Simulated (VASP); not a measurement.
```yaml
crystal:
  lattice:
    - [0.00000, 3.09142, 3.21507]
    - [3.21507, 0.00000, 3.21507]
    - [3.21507, 3.09142, 0.00000]
  atoms:
    - { symbol: Al, position: [0.00000, 0.00000, 0.00000] }
    - { symbol: Sb, position: [0.25000, 0.25000, 0.25000] }
```

The numbers are results of r2SCAN meta-GGA, VASP's PBE PAW potentials (set 64) (plane waves; VASP), not measurements. Settings: 480 eV cut-off, 8×8×8 Γ-centred mesh, Gaussian smearing of 0.050 eV, potentials Al Sb.

Task: Give the stress tensor in GPa (positive for a compressed cell).

Result: 
```
-4.25   0.00   0.00
 0.00  -2.59   0.00
 0.00   0.00  -4.25
```
The pressure is its mean diagonal, -3.70 GPa.

The compound is AlSb in the zinc blende structure. This cell was strained or had an atom moved on purpose.
